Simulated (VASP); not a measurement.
Level of theory: PBE GGA, VASP's PBE PAW potentials (set 64) (plane waves; VASP).

VASP ran on this input.

POSCAR:
```
Mg
1
    1.6051310142    -2.7801689233    -0.0000000000
    1.6051310142     2.7801689233    -0.0000000000
    0.0000000000     0.0000000000     5.1134348448
Mg
2
Direct
  0.3333330000   0.6666670000   0.2500000000
  0.6666670000   0.3333330000   0.7500000000
```

KPOINTS:
```
k-points along high-symmetry lines
10
Line-mode
Reciprocal
  0.000000   0.000000   0.000000 ! GAMMA
 -0.000000   0.500000   0.000000 ! M

 -0.000000   0.500000   0.000000 ! M
 -0.333333   0.666667   0.000000 ! K

 -0.333333   0.666667   0.000000 ! K
  0.000000   0.000000   0.000000 ! GAMMA

  0.000000   0.000000   0.000000 ! GAMMA
  0.000000   0.000000   0.500000 ! A

  0.000000   0.000000   0.500000 ! A
 -0.000000   0.500000   0.500000 ! L

 -0.000000   0.500000   0.500000 ! L
 -0.333333   0.666667   0.500000 ! H

 -0.333333   0.666667   0.500000 ! H
  0.000000   0.000000   0.500000 ! A

 -0.000000   0.500000   0.500000 ! L
 -0.000000   0.500000   0.000000 ! M

 -0.333333   0.666667   0.500000 ! H
 -0.333333   0.666667   0.000000 ! K
```

**INCAR**
```
ALGO = Normal
EDIFF = 1E-7
ENCUT = 520
GGA = PE
ICHARG = 11
ISMEAR = 0
LASPH = .TRUE.
LCHARG = .FALSE.
LORBIT = 11
LREAL = .FALSE.
LWAVE = .FALSE.
NELM = 100
PREC = Accurate
SIGMA = 0.05
SYSTEM = Mg
```

POTCAR, in this order: Mg (PBE.64 set). Program: vasp_std. Read from the step before: CHGCAR.

What VASP printed:

File OUTCAR:
```
 ion  position               nearest neighbor table
   1  0.333  0.667  0.250-   2 3.16   2 3.16   2 3.16   2 3.16   2 3.16   2 3.16
   2  0.667  0.333  0.750-   1 3.16   1 3.16   1 3.16   1 3.16   1 3.16   1 3.16
  LATTYP: Found a hexagonal cell.
 ALAT       =     3.2102624215
 C/A-ratio  =     1.5928401400
 Subroutine PRICEL returns:
 Original cell was already a primitive cell.
 Subroutine GETGRP returns: Found 24 space group operations
The static configuration has the point symmetry D_3d.
 The point group associated with its full space group is D_6h.
The dynamic configuration has the point symmetry D_3d.
 Subroutine INISYM returns: Found 24 space group operations
   k-points           NKPTS =     90   k-points in BZ     NKDIM =     90   number of bands    NBANDS=      6
   number of dos      NEDOS =    301   number of ions     NIONS =      2
   total plane-waves  NPLWV =  23040
   dimension x,y,z NGX =    24 NGY =   24 NGZ =   40
   dimension x,y,z NGXF=    48 NGYF=   48 NGZF=   80
   ions per type =               2
   PREC   = accura    normal or accurate (medium, high low for compatibility)
   ISTART =      0    job   : 0-new  1-cont  2-samecut
   ICHARG =     11    charge: 1-file 2-atom 10-const
   ISPIN  =      1    spin polarized calculation?
   LNONCOLLINEAR =      F non collinear calculations
   LSORBIT =      F    spin-orbit coupling
   INIWAV =      1    electr: 0-lowe 1-rand  2-diag
   ENCUT  =  520.0 eV  38.22 Ry    6.18 a.u.   5.97  5.97  9.51*2*pi/ulx,y,z
   NELM   =    100;   NELMIN=  2; NELMDL= -5     # of ELM steps
   EDIFF  = 0.1E-06   stopping-criterion for ELM
   LREAL  =      F    real-space projection
   NLSPLINE    = F    spline interpolate recip. space projectors
   LMAXMIX     =    2 max onsite mixed and CHGCAR
   VOSKOWN=      0    Vosko Wilk Nusair interpolation
   EDIFFG = 0.1E-05   stopping-criterion for IOM
   NSW    =      0    number of steps for IOM
   NBLOCK =      1;   KBLOCK =      1    inner block; outer block
   IBRION =     -1    ionic relax: 0-MD 1-quasi-New 2-CG
   NFREE  =      0    steps in history (QN), initial steepest desc. (CG)
   ISIF   =      2    stress and relaxation
   ISYM   =      2    0-nonsym 1-usesym 2-fastsym
...
```

### OSZICAR
```
       N       E                     dE             d eps       ncg     rms          rms(c)
DAV:   1     0.854162511041E+00    0.85416E+00   -0.12498E+03  1080   0.456E+02
DAV:   2    -0.234505815119E+01   -0.31992E+01   -0.28191E+01  1518   0.283E+01
DAV:   3    -0.236416175159E+01   -0.19104E-01   -0.18939E-01  1572   0.299E+00
DAV:   4    -0.236420128851E+01   -0.39537E-04   -0.39536E-04  1440   0.112E-01
DAV:   5    -0.236420157683E+01   -0.28832E-06   -0.28809E-06  1524   0.752E-03
DAV:   6    -0.236420158117E+01   -0.43347E-08   -0.42116E-08  1488   0.695E-04
   1 F= -.23642016E+01 E0= -.23631288E+01  d E =-.214546E-02
```

File OUTCAR:
```
 val. band max:        2.2698529133   @ k =  -0.0741   0.5370   0.5000

 cond. band min:       2.2906875914   @ k =  -0.1111   0.2222   0.0000



 k-point     1 :       0.0000    0.0000    0.0000
  band No.  band energies     occupation
      1      -4.2927      2.00000
      2       1.0730      2.00000
      3       1.6013      2.00000
      4      13.4366      0.00000
      5      13.4506      0.00000
      6      13.5180      0.00000

 k-point     2 :       0.0000    0.0556    0.0000
  band No.  band energies     occupation
      1      -4.2324      2.00000
      2       1.1279      2.00000
      3       1.6598      2.00000
      4      12.0228      0.00000
      5      12.6180      0.00000
      6      13.4241      0.00000

 k-point     3 :       0.0000    0.1111    0.0000
  band No.  band energies     occupation
      1      -4.0519      2.00000
      2       1.2926      2.00000
      3       1.8341      2.00000
      4      10.3295      0.00000
      5      11.8591      0.00000
      6      12.6861      0.00000

 k-point     4 :       0.0000    0.1667    0.0000
  band No.  band energies     occupation
      1      -3.7518      2.00000
      2       1.5673      2.00000
      3       2.1209      1.99999
      4       8.6742      0.00000
      5      11.2012      0.00000
      6      11.8790      0.00000

 k-point     5 :       0.0000    0.2222    0.0000
  band No.  band energies     occupation
      1      -3.3332      2.00000
      2       1.9521      2.00000
      3       2.5117      0.00000
      4       7.1061      0.00000
      5      10.6453      0.00000
      6      11.0548      0.00000

 k-point     6 :       0.0000    0.2778    0.0000
  band No.  band energies     occupation
      1      -2.7977      2.00000
      2       2.4472      0.00000
      3       2.9788      0.00000
      4       5.6628      0.00000
      5      10.1839      0.00000
      6      10.1913      0.00000

...
```

The density is held fixed in this step, so its total energy and stress have no physical meaning. Mg is a metal: the printed band edges are only the highest filled and lowest empty levels among the points of this path, not a gap, and the occupations rest on a Fermi level set from those points alone.

The compound is Mg in the hcp structure. It was relaxed first, but the resulting c/a of 1.593 is lower than both measurement and well-converged PBE give, so the cell shouldn't be taken as PBE's equilibrium shape.
